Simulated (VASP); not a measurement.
**A metal, barrier and metal stack: Hf/AlN/TaC**

How do the layers of this stack line up?

Calculated with VASP 6.6.1; PBE; plane waves and PAW (Hf, N, Al, Ta, C).

Report form: the programs' logs are mostly left out.

## Step 1: Set-up

The cell holds 14 atoms: 4 Hf, 3 N, 3 Al, 2 Ta and 2 C. Cell: a = 3.200 Å, b = 3.200 Å, c = 37.852 Å, α = 90.0°, β = 90.0°, γ = 120.0°. It derives from  (Hf/AlN/TaC). Vacuum lies along c.

## Step 2: Surface relaxation

All atoms relax at the fixed cell.

The input, INCAR:

```
SYSTEM = Hf4Ta2Al3C2N3
PREC = Normal
ENCUT = 400
EDIFF = 1E-05
NELM = 120
ISMEAR = -1
SIGMA = 0.1
LREAL = Auto
ALGO = Fast
GGA = PE
NBANDS = 43
LASPH = .TRUE.
LORBIT = 11
LWAVE = .FALSE.
LCHARG = .FALSE.
KPAR = 4
IBRION = 2
NSW = 60
ISIF = 2
EDIFFG = -0.03
POTIM = 0.4
MAXMIX = 40
IDIPOL = 3
LDIPOL = .TRUE.
DIPOL = 0.5 0.5 0.536
```

The input, POSCAR:

```
Hf4Ta2Al3C2N3
1.0
    3.2000000000      0.0000000000      0.0000000000
   -1.6000000000      2.7712812921      0.0000000000
    0.0000000000      0.0000000000     37.8515152041
Hf N Al Ta C
4 3 3 2 2
Direct
    0.3333333300      0.6666666700      0.2113521733
    0.0000000000      0.0000000000      0.2780602030
    0.3333333300      0.6666666700      0.3447682326
    0.0000000000      0.0000000000      0.4114762623
    0.0000000000      0.0000000000      0.4777880067
    0.3333333300      0.6666666700      0.5435615341
    0.6666666700      0.3333333300      0.6093350615
    0.3333333300      0.6666666700      0.4942313886
    0.6666666700      0.3333333300      0.5600049159
    0.0000000000      0.0000000000      0.6257784433
    0.3333333300      0.6666666700      0.6868759177
    0.0000000000      0.0000000000      0.7547238570
    0.6666666700      0.3333333300      0.7207998874
    0.3333333300      0.6666666700      0.7886478267
```

The input, KPOINTS:

```
Automatic mesh
0
Gamma
9 9 1
0 0 0
```

PAW data sets: Hf, N, Al, Ta and C (PBE family, release 64).

Launch:

```bash
$ mpirun -np 4 vasp_std
```

It took 3.7 min on 4 MPI ranks of Intel Xeon 6975P-C (Granite Rapids), shared host; peak memory 1.2 GiB.

The data sets Hf and Ta keep the semicore shell frozen, which is cheaper and a little less accurate. The run keeps the 6 symmetry operations of its start, so it cannot find a distortion of lower symmetry.

Step by step (22 of 44):

| step | energy less that of the first step (eV) | largest force (eV/Å) |
| --- | --- | --- |
| 1 | 0.0000 | 3.1639 |
| 3 | -1.2497 | 1.6738 |
| 5 | -1.5076 | 0.7462 |
| 7 | -1.5736 | 0.5875 |
| 9 | -1.5958 | 0.3711 |
| 11 | -1.6155 | 0.4060 |
| 13 | -1.6349 | 0.2346 |
| 15 | -1.6427 | 0.2298 |
| 17 | -1.6485 | 0.1663 |
| 19 | -1.6527 | 0.1622 |
| 21 | -1.6554 | 0.1129 |
| 24 | -1.6562 | 0.0445 |
| 26 | -1.6563 | 0.0413 |
| 28 | -1.6565 | 0.0332 |
| 30 | -1.6567 | 0.0470 |
| 32 | -1.6577 | 0.1108 |
| 34 | -1.6580 | 0.1146 |
| 36 | -1.6586 | 0.1131 |
| 38 | -1.6593 | 0.0637 |
| 40 | -1.6595 | 0.0465 |
| 42 | -1.6594 | 0.0976 |
| 44 | -1.6597 | 0.0285 |

The atoms that moved most (Å):

| atom | dx | dy | dz | length |
| --- | --- | --- | --- | --- |
| Hf1 | 0.000 | 0.000 | 0.243 | 0.243 |
| Ta12 | 0.000 | 0.000 | 0.230 | 0.230 |
| Hf4 | 0.000 | 0.000 | 0.228 | 0.228 |
| Ta11 | 0.000 | 0.000 | 0.217 | 0.217 |
| Al8 | 0.000 | 0.000 | -0.214 | 0.214 |
| N5 | 0.000 | 0.000 | -0.192 | 0.192 |
| N6 | 0.000 | 0.000 | -0.183 | 0.183 |
| Al9 | 0.000 | 0.000 | -0.176 | 0.176 |

The relaxed structure:

```xyz
14
Lattice="3.2000 0.0000 0.0000 -1.6000 2.7713 0.0000 0.0000 0.0000 37.8515" Properties=species:S:1:pos:R:3
Hf    0.0000    1.8475    8.2427
Hf    0.0000    0.0000   10.6127
Hf    0.0000    1.8475   13.1673
Hf    0.0000    0.0000   15.8027
N     0.0000    0.0000   17.8929
N     0.0000    1.8475   20.3911
N     1.6000    0.9238   22.9172
Al    0.0000    1.8475   18.4938
Al    1.6000    0.9238   21.0210
Al    0.0000    0.0000   23.6027
Ta    0.0000    1.8475   26.2159
Ta    0.0000    0.0000   28.7971
C     1.6000    0.9238   27.2693
C     0.0000    1.8475   29.7401
```

Numbers from this step:

- electronic steps: 298
- electrons: 58
- free energy (TOTEN): -123.2767 eV
- energy at zero smearing: -123.1389 eV
- Fermi energy: 1.694 eV
- metallic: yes
- dipole moment: 0, 0, 0.1213 e·Å

The run ended after 44 ionic steps, 1.660 eV below its first step, once the forces on the free atoms met EDIFFG = -0.03.

VASP counts the dipole in electrons times Å, so a positive number points the physical dipole along −c.

## Step 3: Potential and states of the slab

A static run writes the electrostatic potential without exchange and correlation (LVHAR), which is flat in the vacuum and gives the level to count from. The dipole correction cancels the field that unlike faces would set up across the vacuum.

The input, INCAR:

```
SYSTEM = Hf4Ta2Al3C2N3
PREC = Normal
ENCUT = 400
EDIFF = 1E-06
NELM = 120
ISMEAR = -1
SIGMA = 0.1
LREAL = Auto
ALGO = Fast
GGA = PE
NBANDS = 61
LASPH = .TRUE.
LORBIT = 11
LWAVE = .FALSE.
LCHARG = .TRUE.
IDIPOL = 3
LDIPOL = .TRUE.
DIPOL = 0.5 0.5 0.536
LVHAR = .TRUE.
LVACPOTAV = .TRUE.
LELF = .TRUE.
NEDOS = 1500
```

The input, POSCAR:

```
Hf4Ta2Al3C2N3
1.0
    3.2000000000      0.0000000000      0.0000000000
   -1.6000000000      2.7712812921      0.0000000000
    0.0000000000      0.0000000000     37.8515152041
Hf N Al Ta C
4 3 3 2 2
Direct
    0.3333333300      0.6666666700      0.2177628683
    0.0000000000      0.0000000000      0.2803783444
    0.3333333300      0.6666666700      0.3478677427
    0.0000000000      0.0000000000      0.4174918362
    0.0000000000      0.0000000000      0.4727129545
    0.3333333300      0.6666666700      0.5387138679
    0.6666666700      0.3333333300      0.6054492769
    0.3333333300      0.6666666700      0.4885870337
    0.6666666700      0.3333333300      0.5553548224
    0.0000000000      0.0000000000      0.6235589744
    0.3333333300      0.6666666700      0.6925995696
    0.0000000000      0.0000000000      0.7607923271
    0.6666666700      0.3333333300      0.7204292108
    0.3333333300      0.6666666700      0.7857048812
```

KPOINTS is that of step 2.

Launch:

```bash
$ mpirun -np 4 vasp_std
```

Wall time 36 s (4 MPI ranks); peak memory 0.68 GiB.

Numbers from this step:

| Item | Value |
| --- | --- |
| electronic steps | 43 |
| energy at zero smearing | -123.1390 eV |
| DOS at the Fermi level | 8.607 states/eV/cell |
| dipole moment | 0, 0, 0.1210 e·Å |
| vacuum levels | 8.475, 6.005 eV |
| work functions of the upper and lower face | 6.780, 4.311 eV |

The density of states has structure finer than the step of the table below, so its rows give means over 1 eV, whole bins alone (the curve runs from -12.0 to 7.92 eV). Peaks (eV: height): total -1.0: 10.4, 1.2: 10.1, 3.0: 10.5, 5.7: 11.3; Hf s -4.6: 0.674, -3.5: 0.883, -2.6: 0.687, 6.7: 0.417; Hf p -2.5: 0.402, -1.0: 0.682, 0.7: 0.891, 5.6: 0.309; Hf d 1.3: 5.46, 2.1: 3.51, 3.9: 3.64, 5.7: 5.32; N s 3.5: 0.155, 4.3: 0.191, 5.5: 0.129, 6.4: 0.126.

Means over bins of 0.078 eV. Density of states against energy, zero at the Fermi level; means over each step; 7 of 13 lines; values in states/eV/cell:

| energy (eV) | total | Hf s | Hf p | Hf d | N s | N p | Al s |
| --- | --- | --- | --- | --- | --- | --- | --- |
| -11 | 1.08 | 0 | 0 | 0 | 2.0e-5 | 0 | 3.9e-5 |
| -10 | 0.606 | 0 | 0 | 0 | 9.2e-5 | 6.3e-5 | 6.9e-5 |
| -9 | 1.38 | 0 | 0 | 0 | 1.8e-6 | 3.6e-6 | 2.6e-5 |
| -8 | 0.269 | 7.0e-4 | 0.00200 | 0.00799 | 0.00193 | 0.0712 | 0.0299 |
| -7 | 2.74 | 0.0874 | 0.0175 | 0.0568 | 0.0385 | 0.730 | 0.305 |
| -6 | 4.65 | 0.276 | 0.0471 | 0.0543 | 0.0780 | 0.880 | 0.283 |
| -5 | 5.19 | 0.387 | 0.101 | 0.141 | 0.0460 | 0.996 | 0.125 |
| -4 | 8.75 | 0.554 | 0.170 | 0.415 | 0.0302 | 1.98 | 0.0811 |
| -3 | 8.67 | 0.661 | 0.279 | 1.20 | 0.0128 | 2.08 | 0.0322 |
| -2 | 5.98 | 0.307 | 0.307 | 1.78 | 0.00564 | 0.542 | 0.0108 |
| -1 | 8.37 | 0.127 | 0.596 | 2.92 | 0.00988 | 0.197 | 0.0129 |
| 0 | 7.37 | 0.0929 | 0.653 | 2.92 | 0.0124 | 0.130 | 0.0104 |
| 1 | 8.99 | 0.0753 | 0.799 | 4.51 | 0.0103 | 0.131 | 0.0121 |
| 2 | 5.55 | 0.0327 | 0.210 | 3.12 | 0.0123 | 0.0460 | 0.0139 |
| 3 | 7.59 | 0.0296 | 0.167 | 2.39 | 0.0837 | 0.168 | 0.0465 |
| 4 | 8.71 | 0.0415 | 0.178 | 2.84 | 0.154 | 0.335 | 0.108 |
| 5 | 8.27 | 0.0631 | 0.136 | 3.39 | 0.108 | 0.223 | 0.193 |
| 6 | 9.80 | 0.198 | 0.250 | 4.36 | 0.109 | 0.266 | 0.276 |
| 7 | 7.35 | 0.316 | 0.242 | 1.65 | 0.0862 | 0.308 | 0.286 |

The planar average of the electrostatic potential oscillates, so the rows of the table below give means over windows of 2.56 Å about each position, cut where the curve ends. Its maxima inside the range that stand out by 2 % of the span (Å: eV): 9.5: -1.45, 11.9: -0.499, 14.5: -0.104, 17.2: -0.110, 19.6: 0.302, 22.2: 0.728, 24.8: 0.779, 26.6: -8.83, 27.9: -4.39. Its minima: 8.2: -9.53, 10.6: -9.33, 13.2: -9.32, 15.9: -9.63, 18.3: -16.5, 20.8: -15.6, 23.5: -14.5, 26.3: -9.34, 26.9: -9.81, 29.4: -9.63.

Zero at the Fermi level. Planar average of the electrostatic potential against height; means over each step:

| height (Å) | planar average of the electrostatic potential (eV) |
| --- | --- |
| 1.28 | 5.55 |
| 3.84 | 4.30 |
| 6.40 | 1.70 |
| 8.96 | -5.73 |
| 11.52 | -5.06 |
| 14.08 | -4.78 |
| 16.64 | -5.85 |
| 19.20 | -7.85 |
| 21.76 | -7.22 |
| 24.32 | -6.02 |
| 26.88 | -7.71 |
| 29.44 | -5.12 |
| 32.00 | 6.62 |
| 34.56 | 6.78 |
| 37.12 | 6.78 |

Density of states in the PAW spheres, an atom over height of the layer and energy from the Fermi level.

Ten even steps from '0' (0.00 states/eV) to '9' (1.31 states/eV), each cell a mean:
```
84780000007010
95870000009021
75740000004032
77940000004086
89650000105085
55440000107073
34440000105041
45551020300010
45452050500041
34334070502093
24335071404251
11136051408560
11125130308550
11124020205330
00013010204220
00013020103120
00012010204220
00001021313110
00002131211000
00002110000000
00001100000000
00000000000000
```
Columns: height of the layer (Å) from 8.2 to 29.7 (not evenly spaced); rows upwards: energy from the Fermi level (eV) from -7.9 to 0.5.

ELF in the ca plane at fractional y = 0.667, with atoms of Hf and N and Al and Ta and C within 0.2 Å of it. It is the smooth field of the valence electrons, not physical close to the nuclei.

Ten even steps from '0' (0.00) to '9' (0.85), each cell a mean:
```
55421012455434554211101578752113432247899535
56421012455444564211101578752012321247999535
24442223442212244333211467742257884124676434
02566556531000135666532344412789997201232223
01689888630000026888853220004996598300001123
01699988630000026889863220005996488300000123
02577666531000025666532234313799997201122223
23443223442111244433211467742368885114676434
```
Columns run along c (16.0 Å, from fractional 0.23 to 0.66 of the cell), rows up along a (3.2 Å). Atoms in or near the plane, at fractional coordinates: Hf at (0.35, 0.33), N at (0.54, 0.33), Al at (0.49, 0.33).

Valence density in the ca plane at fractional y = 0.667, with atoms of Hf and N and Al and Ta and C within 0.2 Å of it. It is the smooth field of the valence electrons, not physical close to the nuclei.

Ten steps, logarithmic in the rise over the least value, from '0' (0.0 e/Å³) to '9' (3.5 e/Å³), each cell a mean:
```
33333333333333333223455422223332345554332333
33333333333333333223455421123322345654332333
33333333333333333223444432345543234444322334
33333333333333333222343334578753212332222345
43333333333333333222221035799974100111122345
43333333333333333222221035799974100111122345
33333333333333333222333234678763212222222345
33333333333333333223444433355543223443322334
```
Columns run along c (16.0 Å, from fractional 0.27 to 0.69 of the cell), rows up along a (3.2 Å). Atoms in or near the plane, at fractional coordinates: Hf at (0.35, 0.33), N at (0.54, 0.33), Al at (0.49, 0.33).

Electrostatic potential energy in the ca plane at fractional y = 0.667, with atoms of Hf and N and Al and Ta and C within 0.2 Å of it. With pseudopotentials it is smooth inside the atoms' cores, unlike the true potential.

Ten even steps from '0' (-38 eV) to '9' (8 eV), each cell a mean:
```
88888767788876778888878887666689999999999999
88888766788776778888888887655689999999999999
78888777888887788887667788766788999999999999
26775578899888888865445688887646899999999999
03620058999998888753223578887110699999999999
03620048999998888753223578887121599999999999
15773478899988888764334688887534899999999999
77888777888887788876566788766788999999999999
```
Columns run along c (16.0 Å, from fractional 0.50 to 0.92 of the cell; values clipped at the 3rd and 97th percentile), rows up along a (3.2 Å). Atoms in or near the plane, at fractional coordinates: N at (0.54, 0.33), Ta at (0.69, 0.33), C at (0.79, 0.33).

The map of layer states is cut here 0.5 eV above the Fermi level, so it leaves out the states above that.

The vacuum level lies 6.78 eV above the Fermi level at the upper face; the two faces differ by 2.47 eV, the step that the slab's dipole of 0.121 e·Å makes.

VASP counts the dipole in electrons times Å, so a positive number points the physical dipole along −c.

The program found no field-free point at its default tolerance, and its printed vacuum level lies off the flat part of the planar average, by 0.00 eV at the upper face; the levels here are read from the flat part.

On this mesh the fine structure of the density of states is sampling noise, and high empty states may be cut by the number of bands.

## Step 4: Putting the energies together

This step: slab, PBE; plane waves and PAW (VASP 6.6.1).

Derived from the runs above.

## Step 5: What came out

| Item | Value |
| --- | --- |
| work function of the clean slab | 6.78 eV |
| work function of the lower face | 4.31 eV |

In words: The work function is 6.78 eV at the upper face and 4.31 eV at the lower. At the Fermi level the layers hold between 0.011 and 1.2 states/eV an atom; the least lies at a height of 20.4 Å. The atom that ends on top (C) moved inwards by 0.11 Å, counted from the mean of all atoms. Spin-orbit coupling is left out, which matters for the heavy elements here. The cell in the plane was kept as given and was not relaxed here.

[Lines on the potential files, build, host, timing and source positions are cut from VASP's logs without a mark.]

[Logs are printed without paths, hosts, clocks, repeated set-up lines and the standing remarks that a program may print on its own settings, such as how far it seeks lower states.]

[Hosts, paths, dates, database ids (printed as entryN), source tags and the programs' standing remarks are cut or masked in the printed files.]

[Runs that stopped without an error message from VASP are left out.]

[In band tables of VASP the shares of atoms and orbitals are scaled to a sum of 1 inside the atoms' spheres.]
